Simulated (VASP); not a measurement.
# Mg3Rh (Pm-3m) in VASP: single point with PBEsol

Aim: the single point of Mg3Rh with PBEsol.

Program: VASP 6.6.1. These are calculated values, not measurements. Logs are shortened: lines on timing, memory, paths and dates and some standing lists are left out, and cuts for length are marked.

## 1. The cell of the first run

It takes space group Pm-3m (No. 221, cubic). The conventional cell has a = 4.084 Å, b = 4.084 Å, c = 4.084 Å, α = 90.00°, β = 90.00°, γ = 90.00°. Within 3.8 Å of Rh (site symmetry m-3m) lie 12 Mg at 2.89 Å. Mg (site symmetry 4/mmm) has 4 Rh at 2.89 Å and 8 Mg at 2.89 Å within 3.8 Å.

## 2. Single point, PBEsol

INCAR reads:

```
SYSTEM = Mg3Rh
PREC = Accurate ; ENCUT = 600
EDIFF = 1E-6 ; ISMEAR = -1
SIGMA = 0.05 ; LREAL = .FALSE.
LASPH = .TRUE. ; NELM = 120
ALGO = Normal ; ISIF = 2
LWAVE = .FALSE. ; LCHARG = .FALSE.
GGA = PS ; NBANDS = 18
GGA_COMPAT = .FALSE.
```

KPOINTS reads:

```
regular mesh
0
G
  6 6 6
  0 0 0
```

POSCAR reads:

```
Mg3Rh
1.0
    4.0837858992      0.0000000000      0.0000000000
    0.0000000000      4.0837858992      0.0000000000
    0.0000000000      0.0000000000      4.0837858992
Rh Mg
1 3
Direct
    0.0000000000      0.0000000000      0.0000000000
    0.0000000000      0.5000000000      0.5000000000
    0.5000000000      0.0000000000      0.5000000000
    0.5000000000      0.5000000000      0.0000000000
```

Potentials or basis: VASP PAW PBE potentials, release 64 (Rh_pv, Mg).

Launch:

```console
$ cat potpaw_PBE.64/Rh_pv/POTCAR potpaw_PBE.64/Mg/POTCAR > POTCAR
$ mpirun -np 1 vasp_std > vasp.out
```

OUTCAR:

```text
SYSTEM = Mg3Rh
   PREC = Accurate
   ENCUT = 600
   EDIFF = 1E-6
   ISMEAR = -1
   LREAL = .FALSE.
   LASPH = .TRUE.
   NELM = 120
   ISIF = 2
   GGA = PS

 ion  position               nearest neighbor table
   1  0.000  0.000  0.000-   2 2.89   3 2.89   4 2.89   2 2.89   3 2.89   2 2.89   4 2.89   2 2.89
                             3 2.89   4 2.89   3 2.89   4 2.89
   2  0.000  0.500  0.500-   1 2.89   3 2.89   4 2.89   1 2.89   4 2.89   1 2.89   3 2.89   1 2.89
                             3 2.89   4 2.89   4 2.89   3 2.89
   3  0.500  0.000  0.500-   1 2.89   2 2.89   4 2.89   1 2.89   4 2.89   2 2.89   4 2.89   4 2.89
                             1 2.89   2 2.89   1 2.89   2 2.89
   4  0.500  0.500  0.000-   1 2.89   2 2.89   3 2.89   2 2.89   3 2.89   1 2.89   3 2.89   3 2.89
                             1 2.89   2 2.89   2 2.89   1 2.89

  LATTYP: Found a simple cubic cell.
 ALAT       =     4.0837858992

  Lattice vectors:

 A1 = (   4.0837858992,   0.0000000000,   0.0000000000)
 A2 = (   0.0000000000,   4.0837858992,   0.0000000000)
 A3 = (   0.0000000000,   0.0000000000,   4.0837858992)

Analysis of symmetry for initial positions (statically):
=====================================================================
 Subroutine PRICEL returns:
 Original cell was already a primitive cell.

 Routine SETGRP: Setting up the symmetry group for a
 simple cubic supercell.

 Subroutine GETGRP returns: Found 48 space group operations
 (whereof 48 operations were pure point group operations)
 out of a pool of 48 trial point group operations.

The static configuration has the point symmetry O_h .

Analysis of symmetry for dynamics (positions and initial velocities):
=====================================================================
 Subroutine PRICEL returns:
 Original cell was already a primitive cell.

 Routine SETGRP: Setting up the symmetry group for a
 simple cubic supercell.

 Subroutine GETGRP returns: Found 48 space group operations
 (whereof 48 operations were pure point group operations)
 out of a pool of 48 trial point group operations.

The dynamic configuration has the point symmetry O_h .

 Subroutine INISYM returns: Found 48 space group operations
 (whereof 48 operations are pure point group operations),
 and found     1 'primitive' translations

----------------------------------------------------------------------------------------

                                     Primitive cell

  volume of cell :      68.1066

  direct lattice vectors                    reciprocal lattice vectors
     4.083785899  0.000000000  0.000000000     0.244870820  0.000000000  0.000000000
     0.000000000  4.083785899  0.000000000     0.000000000  0.244870820  0.000000000
     0.000000000  0.000000000  4.083785899     0.000000000  0.000000000  0.244870820

  length of vectors
     4.083785899  4.083785899  4.083785899     0.244870820  0.244870820  0.244870820

  position of ions in fractional coordinates (direct lattice)
     0.000000000  0.000000000  0.000000000
     0.000000000  0.500000000  0.500000000
     0.500000000  0.000000000  0.500000000
     0.500000000  0.500000000  0.000000000

  ion indices of the primitive-cell ions
   primitive index   ion index
                 1           1
                 2           2
                 3           3
                 4           4

----------------------------------------------------------------------------------------

 KPOINTS: regular mesh

Automatic generation of k-mesh.
 Grid dimensions read from file:
 generate k-points for:    6    6    6

 Generating k-lattice:

  Cartesian coordinates                     Fractional coordinates (reciprocal lattice)
     0.040811803  0.000000000  0.000000000     0.166666667  0.000000000  0.000000000
     0.000000000  0.040811803  0.000000000     0.000000000  0.166666667  0.000000000
     0.000000000  0.000000000  0.040811803     0.000000000  0.000000000  0.166666667

  Length of vectors
     0.040811803  0.040811803  0.040811803

  Shift w.r.t. Gamma in fractional coordinates (k-lattice)
     0.000000000  0.000000000  0.000000000

 Subroutine IBZKPT returns following result:
 ===========================================

 Found     20 irreducible k-points:

 Following reciprocal coordinates:
            Coordinates               Weight
  0.000000  0.000000  0.000000      1.000000
  0.166667  0.000000  0.000000      6.000000
  0.333333  0.000000  0.000000      6.000000
  0.500000  0.000000  0.000000      3.000000
  0.166667  0.166667  0.000000     12.000000
  0.333333  0.166667  0.000000     24.000000
[... 12 lines left out ...]
  0.500000  0.500000  0.333333      6.000000
  0.500000  0.500000  0.500000      1.000000
   k-points           NKPTS =     20   k-points in BZ     NKDIM =     20   number of bands    NBANDS=     18
   number of dos      NEDOS =    301   number of ions     NIONS =      4
   total plane-waves  NPLWV =  46656
   dimension x,y,z NGX =    36 NGY =   36 NGZ =   36
   dimension x,y,z NGXF=    72 NGYF=   72 NGZF=   72
   ions per type =               1   3
   NGX,Y,Z   is equivalent  to a cutoff of  14.66, 14.66, 14.66 a.u.
   NGXF,Y,Z  is equivalent  to a cutoff of  29.31, 29.31, 29.31 a.u.
 SYSTEM =  Mg3Rh
   PREC   = accura    normal or accurate (medium, high low for compatibility)
   ISTART =      0    job   : 0-new  1-cont  2-samecut
   ICHARG =      2    charge: 1-file 2-atom 10-const
   ISPIN  =      1    spin polarized calculation?
   LNONCOLLINEAR =      F non collinear calculations
   LSORBIT =      F    spin-orbit coupling
   LASPH  =      T    aspherical Exc in radial PAW
   ENCUT  =  600.0 eV  44.10 Ry    6.64 a.u.   8.16  8.16  8.16*2*pi/ulx,y,z
   NELM   =    120;   NELMIN=  2; NELMDL= -5     # of ELM steps
   EDIFF  = 0.1E-05   stopping-criterion for ELM
   LREAL  =      F    real-space projection
   EDIFFG = 0.1E-04   stopping-criterion for IOM
   NSW    =      0    number of steps for IOM
   IBRION =     -1    ionic relax: 0-MD 1-quasi-New 2-CG
   NFREE  =      0    steps in history (QN), initial steepest desc. (CG)
   ISIF   =      2    stress and relaxation
   ISYM   =      2    0-nonsym 1-usesym 2-fastsym
   POTIM  = 0.5000    time-step for ionic-motion
   TEBEG  =    0.0;   TEEND  =   0.0 temperature during run
   PSTRESS=    0.0 pullay stress
   NELECT =      21.0000    total number of electrons
   NUPDOWN=      -1.0000    fix difference up-down
   EMIN   =  10.00;   EMAX   =-10.00  energy-range for DOS
   EFERMI =   0.00;   METHOD = LEGACY
   ISMEAR =    -1;   SIGMA  =   0.05  broadening in eV -4-tet -1-fermi 0-gaus
   EFERMI_NEDOS =   21; number of points for ismear=-14 and -15
   IALGO  =     38    algorithm
   IMIX   =      4    mixing-type and parameters
     AMIX     =   0.40;   BMIX     =  1.00
     AMIX_MAG =   1.60;   BMIX_MAG =  1.00
  volume/ion in A,a.u.               =      17.03       114.90
  Fermi-wavevector in a.u.,A,eV,Ry     =   1.105991  2.090020 16.642868  1.223216
  Thomas-Fermi vector in A             =   2.242486
   LORBIT       =      0    0 simple, 1 ext, 2 COOP (PROOUT), +10 PAW based schemes
   GGA     = PS    functional components
   LHFCALC =     F    Hartree Fock is set to
   AEXX    =    0.0000 exact exchange contribution
   IVDW    =     0    specifies the selected vdW correction
   LEPSILON=     F    determine dielectric tensor
   LRPA    =     F    only Hartree local field effects (RPA)
 non-spin polarized calculation
  energy-cutoff  :      600.00
  volume of cell :       68.11
 maximum number of plane-waves:      2301
 NGX is ok and might be reduce to    36
   NGX = 17   NGY = 17   NGZ = 17

 number of electron      20.9999997 magnetization

 Free energy of the ion-electron system (eV)
  ---------------------------------------------------
  ext. energy  EPLUGINS =         0.00000000
  ---------------------------------------------------
  free energy    TOTEN  =       -14.16976529 eV

  energy without entropy =      -14.15084729  energy(sigma->0) =      -14.16030629

 E-fermi :   5.0060     XC(G=0): -10.3213

 val. band max:        5.0014079439   @ k =   0.5000   0.3333   0.1667
 cond. band min:       5.0162256696   @ k =   0.3333   0.3333   0.3333
 fundamental gap:      0.0148177257
 Fermi energy:         5.0060443480

 k-point     1 :       0.0000    0.0000    0.0000
  band No.  band energies     occupation
      1     -40.4744      2.00000
      2     -40.4744      2.00000
      3     -40.4744      2.00000
      4      -2.5515      2.00000
      5       2.3331      2.00000
      6       2.3331      2.00000
[... 10 lines left out ...]
     17      14.1745      0.00000
     18      14.1745      0.00000

 k-point     2 :       0.1667    0.0000    0.0000
  band No.  band energies     occupation
      1     -40.4751      2.00000
      2     -40.4744      2.00000
      3     -40.4744      2.00000
      4      -2.2884      2.00000
      5       2.2002      2.00000
      6       2.3852      2.00000
[... 10 lines left out ...]
     17      12.3521      0.00000
     18      13.4407      0.00000

 k-point     3 :       0.3333    0.0000    0.0000
  band No.  band energies     occupation
      1     -40.4766      2.00000
      2     -40.4743      2.00000
      3     -40.4743      2.00000
      4      -1.5170      2.00000
      5       1.1812      2.00000
      6       2.4932      2.00000
[... 10 lines left out ...]
     17      12.2453      0.00000
     18      12.3671      0.00000

 k-point     4 :       0.5000    0.0000    0.0000
  band No.  band energies     occupation
      1     -40.4773      2.00000
      2     -40.4743      2.00000
      3     -40.4743      2.00000
      4      -0.3179      2.00000
      5      -0.2818      2.00000
      6       2.5493      2.00000
[... 291 lines left out ...]
      4       0.9483      2.00000
      5       1.5878      2.00000
      6       2.0800      2.00000
[... 10 lines left out ...]
     17      15.5735      0.00000
     18      15.6948      0.00000

 k-point    19 :       0.5000    0.5000    0.3333
  band No.  band energies     occupation
      1     -40.4768      2.00000
      2     -40.4768      2.00000
      3     -40.4761      2.00000
      4       1.3498      2.00000
      5       1.9004      2.00000
      6       1.9004      2.00000
[... 10 lines left out ...]
     17      16.6018      0.00000
     18      16.6018      0.00000

 k-point    20 :       0.5000    0.5000    0.5000
  band No.  band energies     occupation
      1     -40.4767      2.00000
      2     -40.4767      2.00000
      3     -40.4767      2.00000
      4       1.8387      2.00000
      5       1.8387      2.00000
      6       1.8387      2.00000
[... 10 lines left out ...]
     17      18.6342      0.00000
     18      18.6342      0.00000

------------------------ aborting loop because EDIFF is reached ----------------------------------------

  FORCE on cell =-STRESS in cart. coord.  units (eV):
  Direction    XX          YY          ZZ          XY          YZ          ZX
  --------------------------------------------------------------------------------------
  -------------------------------------------------------------------------------------
  Total        0.3457053      0.3457053      0.3457053      0.0000000      0.0000000      0.0000000
  in kB        8.1325691      8.1325691      8.1325691      0.0000000      0.0000000      0.0000000
  external PRESSURE =       8.1325691 kB  Pullay stress =       0.0000000 kB

 VOLUME and BASIS-vectors are now :
 -----------------------------------------------------------------------------
  energy-cutoff  :      600.00
  volume of cell :       68.11
      direct lattice vectors                 reciprocal lattice vectors
     4.083785899  0.000000000  0.000000000     0.244870820  0.000000000  0.000000000
     0.000000000  4.083785899  0.000000000     0.000000000  0.244870820  0.000000000
     0.000000000  0.000000000  4.083785899     0.000000000  0.000000000  0.244870820

 POSITION                                       TOTAL-FORCE (eV/Angst)
 -----------------------------------------------------------------------------------
      0.00000      0.00000      0.00000         0.000000      0.000000      0.000000
      0.00000      2.04189      2.04189         0.000000      0.000000      0.000000
      2.04189      0.00000      2.04189         0.000000      0.000000      0.000000
      2.04189      2.04189      0.00000         0.000000      0.000000      0.000000
 -----------------------------------------------------------------------------------
    total drift:                                0.000000     -0.000000     -0.000000

  FREE ENERGIE OF THE ION-ELECTRON SYSTEM (eV)
  ---------------------------------------------------
  free  energy   TOTEN  =       -14.1697652939 eV

  energy  without entropy=      -14.1508472901  energy(sigma->0) =      -14.16030629
```

Wall time 49 s (1 thread of Intel Xeon (Emerald Rapids), shared host); peak memory 0.21 GiB.

Results:

* Free energy: -14.1698 eV
* Pressure: 0.8 GPa
* Band gap on the k mesh: zero (an odd number of electrons rules out a gap without spin polarisation)

Levels at points of the mesh, in eV from the Fermi level:
```
           k point  band 8  band 9  band 10  band 11  band 12  band 13
(0.00, 0.00, 0.00)   -1.58   -1.58     0.77     0.77     0.77     1.69
(0.50, 0.00, 0.00)   -2.13   -1.50    -1.01     2.86     3.09     3.09
(0.50, 0.50, 0.00)   -1.94   -1.94    -1.05    -0.74    -0.21     3.98
(0.50, 0.50, 0.50)   -1.05   -1.05    -0.88    -0.88    -0.88     0.27
```

Caveat: the PAW data sets were made with another functional, which shifts forces and pressure a little.
